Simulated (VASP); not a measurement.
# CBrClF₂: constrained molecular dynamics, by held coordinates

CBrClF₂, molecule in box, 5 atoms in the cell. PBE, constrained or biased molecular dynamics; PAW potentials F, C, Cl, Br (PBE set).

| Held coordinates | MD steps done | Largest error of a constraint | Time (s) |
|---|---|---|---|
| R 3 1 | 40 | 0.00000490 | 73 |
| R 3 5 | 40 | 0.00000480 | 68 |
| A 1 3 5 | 40 | 0.00000500 | 76 |
| M 3 1 5 | 40 | 0.00000500 | 79 |
| P 3 1 3 5 | 40 | 0.00000500 | 81 |
| W 3 1 1.59 9 14 | 40 | 0.00000490 | 78 |
| cX 3 | 40 | 0.00000500 | 87 |
| X 1 | 40 | 0.00000490 | 103 |
| difference of two bonds | 40 | 0.00000500 | 82 |
| norm of two bonds | 40 | 0.00000500 | 72 |
| coordination number | 40 | 0.00000490 | 77 |

Limits: the run is only 0.04 ps long, so its averages are rough.

## Input of the first row

INCAR:
```
SYSTEM = CBrClF2
PREC = Normal ; EDIFF = 1E-5
LREAL = .False. ; ALGO = Normal
NELMIN = 4 ; ISYM = 0
LWAVE = .False. ; LCHARG = .False.
IBRION = 0 ; ISIF = 2
TEBEG = 300 ; POTIM = 1.0
RANDOM_SEED = 830237 0 0 ; ENCUT = 400
ISMEAR = 0 ; SIGMA = 0.02
MDALGO = 2 ; SMASS = 0
LBLUEOUT = .True. ; NSW = 40
```

KPOINTS:
```
k-points
0
Gamma
  1 1 1
```

ICONST:
```
R 3 1 0
R 3 5 7
A 1 3 5 7
M 3 1 5 7
P 3 1 3 5 7
W 3 1 1.59 9 14 7
cX 3 7
X 1 7
```

POSCAR:
```
CBrClF2
1.0
    8.0000000000      0.0000000000      0.0000000000
    0.0000000000      9.0000000000      0.0000000000
    0.0000000000      0.0000000000      8.5000000000
F C Cl Br
2 1 1 1
Direct
    0.3791812500      0.4605722300      0.6356117700
    0.6208187500      0.3580944400      0.6211764700
    0.5153937400      0.4481388900      0.5478470600
    0.4622687500      0.3721944400      0.3643882300
    0.6179187500      0.6419055600      0.5258705800
```

Commands:
```
cat potpaw_PBE.64/F/POTCAR potpaw_PBE.64/C/POTCAR potpaw_PBE.64/Cl/POTCAR potpaw_PBE.64/Br/POTCAR > POTCAR
mpirun -np 1 vasp_gam > vasp.out
```

ICONST of row 11:
```
R 3 1 0
R 3 5 0
D 1.3 1.3 0
```

VASP 6.6.1 took 73 s on 1 core (AMD EPYC 9R45 (Zen 5)), a shared host.
